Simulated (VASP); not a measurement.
LiGeN, 12 atoms in the cell. It takes space group R3m (No. 160, trigonal). Conventional cell: a = 3.008 Å, b = 3.008 Å, c = 14.467 Å, α = 90.00°, β = 90.00°, γ = 120.00°. Around Li (site symmetry 3m) lie 3 N at 2.17 Å. Around Ge (site symmetry 3m) lie 3 N at 2.01 Å. N (site symmetry 3m) is surrounded by 3 Ge at 2.01 Å and 3 Li at 2.17 Å. The cell was built by a generator and needn't be a form met in nature.

* Program: VASP 6.6.1
* Task: single point
* Functional: PBE
* Potentials or basis: VASP PAW PBE potentials, release 64 (Li_sv, Ge_d, N)
* Cutoff: 520 eV
* k mesh: 4 × 4 × 7
* Occupations: gaussian, width 0.05 eV
* Spin: no spin polarisation
* Further INCAR settings: PREC = Normal; LREAL = Auto; ALGO = Fast; EDIFF = 1e-05

Potentials or basis: VASP PAW PBE potentials, release 64 (Li_sv, Ge_d, N).

Run with:

```bash
$ cat potpaw_PBE.64/Li_sv/POTCAR potpaw_PBE.64/Ge_d/POTCAR potpaw_PBE.64/N/POTCAR > POTCAR
$ mpirun -np 1 vasp_std > vasp.out
```

Hardware: 1 thread of Intel(R) Xeon(R) Platinum 8259CL CPU @ 2.50GHz (Skylake/Cascade Lake) (shared host).

Question: How long does it take, and how much memory?

Answer: Run time: 43 min on 1 thread of Intel(R) Xeon(R) Platinum 8259CL CPU @ 2.50GHz (Skylake/Cascade Lake), on a shared host, peak memory 0.46 GiB. Counts: scf iterations 49, k points 37.
